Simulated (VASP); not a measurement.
All values below come from LDA (Ceperley-Alder, Perdew-Zunger), VASP's LDA PAW potentials (set 64) (plane waves; VASP 6.6.1).

VASP input:

File POSCAR:
```
MnSb
1.0
  1.9121105114  -3.3118726226   0.0000000000
  1.9121105114   3.3118726226   0.0000000000
  0.0000000000   0.0000000000   5.1750433877
Mn Sb
2 2
Cart
  1.9121105114   3.3118726226   2.5875216938
  1.9121105114   3.3118726226   5.1750433877
  1.9121105114   1.1039597488   1.2937608469
  1.9121105114  -1.1039597488   3.8812825408
```

### INCAR
```
ALGO  =  Normal
EDIFF  =  1E-7
EDIFFG  =  -0.01
ENCUT  =  520
IBRION  =  2
ISIF  =  4
ISMEAR  =  1
ISPIN  =  2
LASPH  =  .TRUE.
LCHARG  =  .FALSE.
LMAXMIX  =  4
LORBIT  =  10
LREAL  =  .FALSE.
LWAVE  =  .FALSE.
MAGMOM  =  2*2.1 2*-0.1
NELM  =  100
NSW  =  30
PREC  =  Accurate
SIGMA  =  0.1
SYSTEM  =  MnSb
```

KPOINTS:
```
Automatic mesh
0
Gamma
9 9 6
0 0 0
```

POTCAR, in this order: Mn_pv Sb (LDA.64 set). Program: vasp_std.

Question: What will the output report for the number of irreducible k-points (NKPTS), largest plane-wave count, number of space-group operations, FFT grid (NGX, NGY, NGZ)?

Answer: 
```
Property                                       Value
--------------------------------------  ------------
number of irreducible k-points (NKPTS)            48
largest plane-wave count                        1794
number of space-group operations                  24
FFT grid (NGX, NGY, NGZ)                28 × 28 × 40
```

The compound is MnSb in the NiAs type structure. This cell is one point of a volume scan, at 0.94 of the reference volume. Symmetry was kept, so distortions that lower it aren't found.
